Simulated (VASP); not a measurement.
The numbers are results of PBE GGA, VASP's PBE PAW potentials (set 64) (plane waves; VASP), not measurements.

Input for VASP

**KPOINTS**
```
Automatic mesh
0
Gamma
6 6 6
0 0 0
```

POSCAR:
```
Na2S
1
    0.0000000000     3.2488549772     3.2488549772
    3.2488549772     0.0000000000     3.2488549772
    3.2488549772     3.2488549772     0.0000000000
Na S
2 1
Direct
  0.2500000000   0.2500000000   0.2500000000
  0.7500000000   0.7500000000   0.7500000000
  0.0000000000   0.0000000000   1.0000000000
```

### INCAR
```
SYSTEM = Na2S
PREC = Accurate; ENCUT = 520; LREAL = F
LASPH = T
EDIFF = 1E-7; NELM = 100; ALGO = Normal
ISMEAR = 0; SIGMA = 0.05
GGA = PE
ISIF = 2
LWAVE = F; LCHARG = F
```

POTCAR, in this order: Na_pv S (PBE.64 set). Program: vasp_std.

The resulting files:

**OUTCAR**
```
 ion  position               nearest neighbor table
   1  0.250  0.250  0.250-
   2  0.750  0.750  0.750-
   3  0.000  0.000  0.000-
  LATTYP: Found a face centered cubic cell.
 ALAT       =     6.4977099544
 Subroutine PRICEL returns:
 Original cell was already a primitive cell.
 Subroutine GETGRP returns: Found 48 space group operations
The static configuration has the point symmetry O_h .
The dynamic configuration has the point symmetry O_h .
 Subroutine INISYM returns: Found 48 space group operations
 Subroutine IBZKPT returns following result:
 Found     16 irreducible k-points:

 Following reciprocal coordinates:
            Coordinates               Weight
  0.000000  0.000000  0.000000      1.000000
  0.166667  0.000000  0.000000      8.000000
  0.333333  0.000000  0.000000      8.000000
  0.500000  0.000000  0.000000      4.000000
  0.166667  0.166667  0.000000      6.000000
  0.333333  0.166667  0.000000     24.000000
  0.500000  0.166667  0.000000     24.000000
 -0.333333  0.166667  0.000000     24.000000
...
```

File OSZICAR:
```
       N       E                     dE             d eps       ncg     rms          rms(c)
DAV:   1     0.148308676653E+03    0.14831E+03   -0.10594E+04   448   0.149E+03
DAV:   2     0.241523559446E+01   -0.14589E+03   -0.14333E+03   472   0.379E+02
DAV:   3    -0.105679177014E+02   -0.12983E+02   -0.12928E+02   586   0.106E+02
DAV:   4    -0.108096133794E+02   -0.24170E+00   -0.24146E+00   502   0.160E+01
DAV:   5    -0.108148549008E+02   -0.52415E-02   -0.52412E-02   600   0.240E+00    0.372E+00
DAV:   6    -0.100122242378E+02    0.80263E+00   -0.17654E+00   526   0.671E+00    0.303E+00
DAV:   7    -0.995826303470E+01    0.53961E-01   -0.24298E-01   496   0.251E+00    0.195E+00
DAV:   8    -0.996699572418E+01   -0.87327E-02   -0.16572E-02   472   0.126E+00    0.523E-01
DAV:   9    -0.996718287261E+01   -0.18715E-03   -0.97278E-04   580   0.265E-01    0.317E-01
DAV:  10    -0.996882607043E+01   -0.16432E-02   -0.23025E-03   448   0.299E-01    0.804E-02
DAV:  11    -0.996888415534E+01   -0.58085E-04   -0.10761E-04   520   0.109E-01    0.372E-02
DAV:  12    -0.996889449992E+01   -0.10345E-04   -0.40943E-05   448   0.366E-02    0.229E-02
DAV:  13    -0.996889328206E+01    0.12179E-05   -0.55217E-06   556   0.103E-02    0.243E-03
DAV:  14    -0.996889333761E+01   -0.55560E-07   -0.30486E-07   460   0.415E-03
   1 F= -.99688933E+01 E0= -.99688933E+01  d E =-.456633E-11
```

OUTCAR:
```
------------------------ aborting loop because EDIFF is reached ----------------------------------------
  FORCE on cell =-STRESS in cart. coord.  units (eV):
  Direction    XX          YY          ZZ          XY          YZ          ZX
  --------------------------------------------------------------------------------------
  Total        0.4273159      0.4273159      0.4273159     -0.0000000      0.0000000      0.0000000
  in kB        9.9824858      9.9824858      9.9824858     -0.0000000      0.0000000      0.0000000
  external PRESSURE =       9.9824858 kB  Pullay stress =       0.0000000 kB
  volume of cell :       68.58
      direct lattice vectors                 reciprocal lattice vectors
     0.000000000  3.248854977  3.248854977    -0.153900375  0.153900375  0.153900375
     3.248854977  0.000000000  3.248854977     0.153900375 -0.153900375  0.153900375
     3.248854977  3.248854977  0.000000000     0.153900375  0.153900375 -0.153900375
 POSITION                                       TOTAL-FORCE (eV/Angst)
 -----------------------------------------------------------------------------------
      1.62443      1.62443      1.62443        -0.000000     -0.000000      0.000000
      4.87328      4.87328      4.87328         0.000000     -0.000000     -0.000000
      0.00000      0.00000      0.00000         0.000000      0.000000     -0.000000
 -----------------------------------------------------------------------------------
    total drift:                                0.000000      0.000000      0.000000
  FREE ENERGIE OF THE ION-ELECTRON SYSTEM (eV)
  ---------------------------------------------------
  free  energy   TOTEN  =        -9.9688933376 eV

  energy  without entropy=       -9.9688933376  energy(sigma->0) =       -9.96889334
```
(Selected blocks of OUTCAR.)

The compound is Na2S in the antifluorite structure. This cell is one point of a volume scan, at 0.97 of the reference volume.
